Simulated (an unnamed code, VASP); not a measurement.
# MgI2 (1T-MgI2 bilayer, AA): VASP beside the unnamed code

Wanted: the spread between two codes on one cell, functional and k mesh. Of the first pair: The structure shown is the start of the unnamed-code relaxation below; VASP solves that cell, so the two are compared at the walk's first step.

Method: plane waves, with VASP 6.6.1 beside it; PBE with D3(BJ), in the unnamed code.

## (1) Set-up

The cell holds 6 atoms: 4 I and 2 Mg. Its edges and angles: a = 4.200 Å, b = 4.200 Å, c = 47.984 Å, α = 90.0°, β = 90.0°, γ = 120.0°. Vacuum lies along c.

## (2) the unnamed code: relaxation, PBE with D3(BJ)

The unnamed code runs on its default PAW (the set named soft_2) files.

The two programs are compared at the cell with which this relaxation starts, whose forces are those of its first step.

input.yaml

```yaml
crystal:
  lattice:
    - [4.2, 0.0, 0.0]
    - [-2.1, 3.6373066959, 0.0]
    - [0.0, 0.0, 47.9842071707]
  atoms:
    - { symbol: I, position: [0.6666666667, 0.3333333333, 0.4115937548] }
    - { symbol: Mg, position: [0.0, 0.0, 0.4386037206] }
    - { symbol: I, position: [0.3333333333, 0.6666666667, 0.4656136863] }
    - { symbol: I, position: [0.6666666667, 0.3333333333, 0.5343863137] }
    - { symbol: Mg, position: [0.0, 0.0, 0.5613962794] }
    - { symbol: I, position: [0.3333333333, 0.6666666667, 0.5884062452] }
  periodic: [true, true, false]
kpoints:
  mp_grid: { grid: [12, 12, 1] }
hamiltonian:
  xc: pbe
  dispersion: d3bj
scf:
  occupations: { method: fermi_dirac, width: 0.05 }
  convergence: { dr2_threshold: 1.0e-09 }
relax:
  f_tol: 0.004
  max_steps: 90
  cell: {}
output:
  write_potential: true
  write_density: true
  volumetric_format: npy
```

Command:

```
dft run input.yaml --threads 4 --pin off --max-ram 8192MiB --backend cpu --events-out ev --progress --plain --runs-dir out
```

Numbers of over 12 decimals in the logs are rounded to 6 here.

The program printed:

```text
Warning: relax.cell: scf.convergence.dr2_threshold = 1e-9 eV is looser than the 1.75610142597e-10 eV advised for a relaxation that steers and ends on the stress (1e-10 eV for each atom of the cell: 6, times the square of relax.cell.stress_2d_tol = 0.05 N/m over 18.5 Å (the atoms' height at the walk's start and 5 Å past either face), 2.705e-2 GPa, over a crystal's default 0.05). What an SCF threshold leaves in a stress goes as its square root, and in the free energy as the threshold itself, and one threshold admits the most on a small cell: [figures from the program's tests cut] Set scf.convergence.dr2_threshold to 1.75610142597e-10 eV or tighter. [rest of the remark cut]
Engine: dft, x86_64-unknown-linux-gnu
Pseudopotentials: kind: paw
Pseudopotential: I, paw, valence charge 17, recommended cutoff 420 eV (normal), I.paw
Pseudopotential: Mg, paw, valence charge 10, recommended cutoff 420 eV (normal), Mg.paw
Functional definition: PBE
  parameter kappa = 0.804
  parameter beta = 0.066725
  exchange = pbe_x(kappa = kappa, mu = beta*pi^2/3)
  correlation = pbe_c(beta = beta)
Crystal: 6 atoms, lattice volume = 733.040 Å³
Basis set: ecut = 420 eV, 14087 PW (Γ), exchange–correlation on 60×60×648 points (8 copies of the dense FFT grid, shifted against one another)
Bands: 53, of which v1, the nominal top of the filled ones, is band 44 counted from 1 (43 counted from 0)
Symmetry: 12 space group operations
Space group: P-3m1 (ITA 164), of the structure as read, at distance tolerance 9.0e-5 Å
k-points: 19 of 144
Non-local potential: I, projectors of the file, l = 0: 2, l = 1: 2, l = 2: 2, l = 3: 2
Non-local potential: Mg, projectors of the file, l = 0: 3, l = 1: 2, l = 2: 1
PAW form: soft (Blöchl's): semilocal exchange-correlation on the pseudo side does not see the compensation charge
PAW one-centre angular grid: I, 590 points (default); XC on 64 Gauss nodes
PAW one-centre angular grid: Mg, 110 points (default); XC on 64 Gauss nodes
Initial density: superposition of atomic densities (neutral atoms: chi_scale 0, normalization atom), corrected by the library's trained network
Initial wavefunctions: pseudopotential atomic-orbital guess
Functional: x = pbe(κ = 0.804, μ = 0.219515), c = pbe(β = 0.066725)
SCF iter   1: F=—  HF=-33905.656906 eV  |F-HF|=—  |Δ(HF+E_count)|=         —  Δρ=4.09e-4  dr2=2.89e-3  ethr=1.77e-3  ⟨swp⟩=22.1  Hψ=7499  notcnv=0  defer=14
preconditioner: auto → Resta (q_TF=auto, 1.916 Å⁻¹)  ε∞=1.6  [insulator: Δε(μ)=3.032 eV  Ē_g=10.430 eV  σ=0.050 eV  W_gap=1.00  n_scr=106 (ndim 8)  ℏωp=7.8 eV  f_vac=0.744  D(μ)=0.00/eV (n_scr^D=0)  ε∞_Penn≈1.6  vacuum switching on, ρ_ref=7.9e-3 e/Å³]
SCF iter   2: F=—  HF=-33905.653554 eV  |F-HF|=—  |Δ(HF+E_count)|=   3.35e-3  Δρ=2.03e-4  dr2=4.54e-4  ethr=3.28e-6  ⟨swp⟩=4.0  Hψ=2622  notcnv=0  defer=63
SCF iter   3: F=—  HF=-33905.654084 eV  |F-HF|=—  |Δ(HF+E_count)|=   5.29e-4  Δρ=8.33e-5  dr2=7.65e-5  ethr=5.16e-7  ⟨swp⟩=3.4  Hψ=1810  notcnv=0  defer=63
SCF iter   4: F=—  HF=-33905.654304 eV  |F-HF|=—  |Δ(HF+E_count)|=   2.20e-4  Δρ=2.21e-5  dr2=9.32e-6  ethr=8.70e-8  ⟨swp⟩=3.6  Hψ=1952  notcnv=0  defer=63
SCF iter   5: F=—  HF=-33905.654306 eV  |F-HF|=—  |Δ(HF+E_count)|=   2.26e-6  Δρ=8.49e-6  dr2=2.41e-6  ethr=1.06e-8  ⟨swp⟩=3.8  Hψ=2278  notcnv=0  defer=63
SCF iter   6: F=—  HF=-33905.654195 eV  |F-HF|=—  |Δ(HF+E_count)|=   1.11e-4  Δρ=3.27e-6  dr2=7.84e-8  ethr=2.74e-9  ⟨swp⟩=2.9  Hψ=1304  notcnv=0  defer=63
SCF iter   7: F=—  HF=-33905.654195 eV  |F-HF|=—  |Δ(HF+E_count)|=   7.80e-7  Δρ=8.96e-7  dr2=6.13e-9  ethr=8.91e-11  ⟨swp⟩=3.2  Hψ=1677  notcnv=0  defer=63
SCF iter   8: F=-33905.654195 eV  HF=-33905.654195 eV  |F-HF|=5.82e-9  |Δ(HF+E_count)|=   1.34e-7  Δρ=1.67e-7  dr2=2.04e-10  ethr=1.14e-12  ⟨swp⟩=12.3  Hψ=6929  notcnv=0
SCF 1 converged in 8 iterations: F = -33905.654195 eV  dr2 = 2.04e-10
  greatest PAW one-centre occupation: 1.000 electrons in one spin orbital (limit 2), on the Mg atom at site 4 (counted from 0), in its partial waves of l = 0
relax step   1: F+E_penalty+E_count = -33905.65419549 eV  Δ(F+E_penalty+E_count) = +0.000e0 eV  max|allowed force component| = 2.320e0 eV/Å  Δτ_max = 0.0000 Å  P = +8.289 N/m  Ω = 733.040 Å³  fix = [c, alpha, beta]  reactions: c +0.000 N/m  (8 SCF iters, accepted)
[...]
relax step   7: F+E_penalty+E_count = -33907.21054953 eV  Δ(F+E_penalty+E_count) = -1.993e-3 eV  max|allowed force component| = 1.479e-3 eV/Å  Δτ_max = 0.0124 Å  P = +0.007 N/m  Ω = 707.969 Å³  energy of the carried Pulay correction = +6.252e-4 eV  fix = [c, alpha, beta]  reactions: c +0.000 N/m  (7 SCF iters, accepted)
[...]
relax step   8: F+E_penalty+E_count = -33907.20991085 eV  Δ(F+E_penalty+E_count) = +6.387e-4 eV  max|allowed force component| = 1.487e-3 eV/Å  Δτ_max = 0.0000 Å  P = +0.007 N/m  Ω = 707.969 Å³  fix = [c, alpha, beta]  reactions: c +0.000 N/m  stress off target by 7.35e-3 N/m on what of the cell is left free  SCF on the basis re-selected at this cell (its energy is not comparable with the rows above)  (5 SCF iters)
basis re-selected at this cell: Δ(F+E_penalty+E_count) = +6.387e-4 eV, ΔP = +0.001 N/m vs the last step (what re-selecting the basis moved, of the pressure what is left beyond the Pulay correction that the steps carried, after the strain that the cell walked since its last selection, with what the two solves' SCF thresholds leave and, on support functions, any second-order correction that the steps lacked; it is no m [...]
SCF converged after 5 iterations
Free energy (F): -33907.209911 eV
Harris-Foulkes:  -33907.209911 eV  (|F-HF|=1.38e-10)
Internal energy: -33907.209911 eV  (E = F + TS)
E sigma→0 (E₀):  -33907.209911 eV
Fermi energy:    -4.507250 eV
--- Per-component energies (eV) ---
  E_band       = -3232.840317
  E_kinetic    = 908.133742
  E_local      = -375283.977098  (includes V_loc(G=0)·N_el)
  E_nonlocal   = -171.221855
  E_hartree    = 186815.701663
  E_xc         = -570.578419
  E_vxc        = -589.698998  (∫ρ·V_xc dr)
  E_paw        = -19852.574784  (= ΣΔE_a)
  E_vpaw       = -1727.474568  (= ΣTr[D̂ρ^β])
  E_aug_tail   = -0.000061  (compensation charges beyond the density's cutoff)
  E_ewald      = 174248.947753
  E_disp       = -1.640853  (pairwise vdW)
  E_smearing   = -0.000000  (= −TS)
  E_closure    = 0.000000  (closes the sum)
  Σ components = -33907.209911   (vs F -33907.209911, Δ=0.00e0)
--- Forces (eV/Å), atoms counted from 1 ---
  atom   1  I      0.00000000    -0.00000000    -0.00142806
  atom   2  Mg    -0.00000000     0.00000000     0.00058564
  atom   3  I     -0.00000000     0.00000000     0.00148750
  atom   4  I      0.00000000    -0.00000000    -0.00148750
  atom   5  Mg     0.00000000    -0.00000000    -0.00058564
  atom   6  I     -0.00000000     0.00000000     0.00142806
  max |Σ_I F_I| component: 3.47e-18 eV/Å
--- 2D stress c σ (N/m, compression-positive) ---
        0.007349      -0.000000       0.000000
        0.000000       0.007349       0.000000
        0.000000       0.000000       0.000000
  P = ½ c Tr σ = 0.0073 N/m
--- Band table (eV; the first three rows and the last of 19) ---
  k-point 0: bands = [... 40 lower, -6.3756, -6.3756, -6.3268, -6.3268, -2.3715, -1.8837 (-1.8837°), -1.4106 (-1.4106°), -1.3739 (-1.3739°), ... 5 higher]
  k-point 1: bands = [... 40 lower, -6.5832, -6.5100, -6.3987, -6.3388, -2.0845, -1.6850 (-1.6850°), -1.1136 (-1.1136°), -1.0723 (-1.0723°), ... 5 higher]
  k-point 2: bands = [... 40 lower, -6.8898, -6.6060, -6.4861, -6.4047, -1.6384 (-1.6384°), -1.4997 (-1.4997°), -0.8448 (-0.8448°), -0.7051 (-0.7051°), ... 5 higher]
  k-point 18: bands = [... 40 lower, -7.3534, -7.3534, -6.9976, -6.9976, -2.1806, -1.6964, -0.2679, -0.2679, ... 5 higher]
  ° read free of the cell's end (the report's vacuum.weakly_bound_levels)
--- Relaxed structure (7 steps of the walk, 7 accepted, 1 SCFs on fresh bases) ---
  F+E_penalty+E_count = -33907.20991085 eV   max|allowed force component| = 1.487e-3 eV/Å   (the final SCF, on the basis selected at the relaxed cell)
  cell:  # Å, volume = 707.9686 Å³
    - [4.127552, 0, 0]
    - [-2.063776, 3.574565, 0]
    - [0, 0, 47.9842071707]
  atoms:
    - { symbol: I, position: [0.666667, 0.333333, 0.393583] }
    - { symbol: Mg, position: [-1.2652518167330963e-17, 0, 0.428629] }
    - { symbol: I, position: [0.333333, 0.666667, 0.463600] }
    - { symbol: I, position: [0.666667, 0.333333, 0.536400] }
    - { symbol: Mg, position: [1.2652518167330963e-17, 0, 0.571371] }
    - { symbol: I, position: [0.333333, 0.666667, 0.606417] }
```

Elapsed: 2.1 min, on 4 threads of Intel Xeon at 2.70GHz, shared host; peak memory 1.6 GiB.

Reading the cycles: dr2 is the Hartree energy of the density residual (eV), the measure of convergence; HF is the Harris–Foulkes estimate of the energy, which meets the free energy F at convergence.

## (3) VASP: single point, PBE with D3(BJ), start cell, pair 1

The same cell, functional, mesh and smearing now go to VASP, with its own data sets.

Lines of VASP's logs that name or quote its potential files are left out.

INCAR

```
SYSTEM = MgI2
PREC = Accurate
ENCUT = 520
EDIFF = 1E-06
NELM = 120
ISMEAR = -1
SIGMA = 0.05
LREAL = .FALSE.
ALGO = Normal
GGA = PE
IVDW = 12
NBANDS = 22
LORBIT = 11
LWAVE = .FALSE.
LCHARG = .FALSE.
ISIF = 2
LDIPOL = .TRUE.
IDIPOL = 3
DIPOL = 0.5 0.5 0.5
LVHAR = .TRUE.
LASPH = .TRUE.
GGA_COMPAT = .FALSE.
EFERMI = MIDGAP
NELMDL = -8
KPAR = 2
```

POSCAR

```
MgI2
1.0
    4.2000000000      0.0000000000      0.0000000000
   -2.1000000000      3.6373070000      0.0000000000
    0.0000000000      0.0000000000     47.9842070000
I Mg
4 2
Direct
    0.6666667125      0.3333334250      0.4115937563
    0.3333332875      0.6666665750      0.4656136966
    0.6666667125      0.3333334250      0.5343863242
    0.3333332875      0.6666665750      0.5884062437
    0.0000000000      0.0000000000      0.4386037264
    0.0000000000      0.0000000000      0.5613962736
```

KPOINTS

```
Automatic mesh
0
Gamma
12 12 1
0 0 0
```

The projector-augmented-wave data sets are I and Mg (PBE family, release 64).

Command:

```
mpirun -np 2 vasp_std
```

The program printed:

```text
[banner, memory and clock lines left out]
running    2 mpi-ranks, on    1 nodes
 distrk:  each k-point on    1 cores,    2 groups
 distr:  one band on    1 cores,    1 groups

 POSCAR found type information on POSCAR I Mg
 POSCAR found :  2 types and       6 ions
 LDA part: xc-table for (Slater+PW92), standard interpolation
 POSCAR, INCAR and KPOINTS ok, starting setup
 FFT: planning ... GRIDC
 FFT: planning ... GRID_SOFT
 FFT: planning ... GRID
 WAVECAR not read
 entering main loop
       N       E                     dE             d eps       ncg     rms          rms(c)
DAV:   1     0.261864736983E+03    0.26186E+03   -0.85979E+03   836   0.958E+02
DAV:   2     0.282385518507E+02   -0.23363E+03   -0.22481E+03  1422   0.160E+02
DAV:   3    -0.122283433490E+02   -0.40467E+02   -0.40223E+02  1052   0.772E+01
DAV:   4    -0.139418099620E+02   -0.17135E+01   -0.17108E+01  1138   0.205E+01
DAV:   5    -0.139869469363E+02   -0.45137E-01   -0.45131E-01  1208   0.381E+00
DAV:   6    -0.139877197318E+02   -0.77280E-03   -0.77272E-03  1144   0.466E-01
DAV:   7    -0.139877519750E+02   -0.32243E-04   -0.32241E-04  1236   0.928E-02
DAV:   8    -0.139877531415E+02   -0.11665E-05   -0.11659E-05   928   0.147E-02    0.737E+00
DAV:   9    -0.137722862504E+02    0.21547E+00   -0.28572E-01   986   0.216E+00    0.481E+00
DAV:  10    -0.137385997175E+02    0.33687E-01   -0.40605E-01  1040   0.272E+00    0.886E-01
DAV:  11    -0.137298889586E+02    0.87108E-02   -0.48236E-02   950   0.931E-01    0.241E-01
DAV:  12    -0.137300128256E+02   -0.12387E-03   -0.89039E-04  1040   0.168E-01    0.147E-01
DAV:  13    -0.137300247532E+02   -0.11928E-04   -0.46893E-04  1010   0.910E-02    0.139E-01
DAV:  14    -0.137301186079E+02   -0.93855E-04   -0.13789E-04   992   0.686E-02    0.838E-02
DAV:  15    -0.137301160010E+02    0.26069E-05   -0.12459E-05  1058   0.163E-02    0.572E-02
DAV:  16    -0.137301179304E+02   -0.19294E-05   -0.42616E-07   718   0.388E-03    0.490E-02
DAV:  17    -0.137301271373E+02   -0.92069E-05   -0.33952E-06   988   0.768E-03    0.123E-02
DAV:  18    -0.137301330331E+02   -0.58958E-05   -0.57002E-07   730   0.373E-03    0.481E-03
DAV:  19    -0.137301354918E+02   -0.24587E-05   -0.13632E-07   736   0.213E-03    0.567E-03
DAV:  20    -0.137301400354E+02   -0.45436E-05   -0.19346E-07   664   0.239E-03    0.622E-04
DAV:  21    -0.137301406689E+02   -0.63350E-06   -0.58412E-08   760   0.130E-03
   1 F= -.15502609E+02 E0= -.15502609E+02  d E =-.332746E-13
```

(Continued in part 2 of 2.)

[Lines on the potential files, build, host, timing and source positions are cut from VASP's logs without a mark.]

[Logs are printed without paths, hosts, clocks, repeated set-up lines and the standing remarks that a program may print on its own settings, such as how far it seeks lower states.]

[Hosts, paths, dates, database ids (printed as entryN), source tags and the programs' standing remarks are cut or masked in the printed files.]

[VASP runs that did not converge can be left out without a line of their own.]
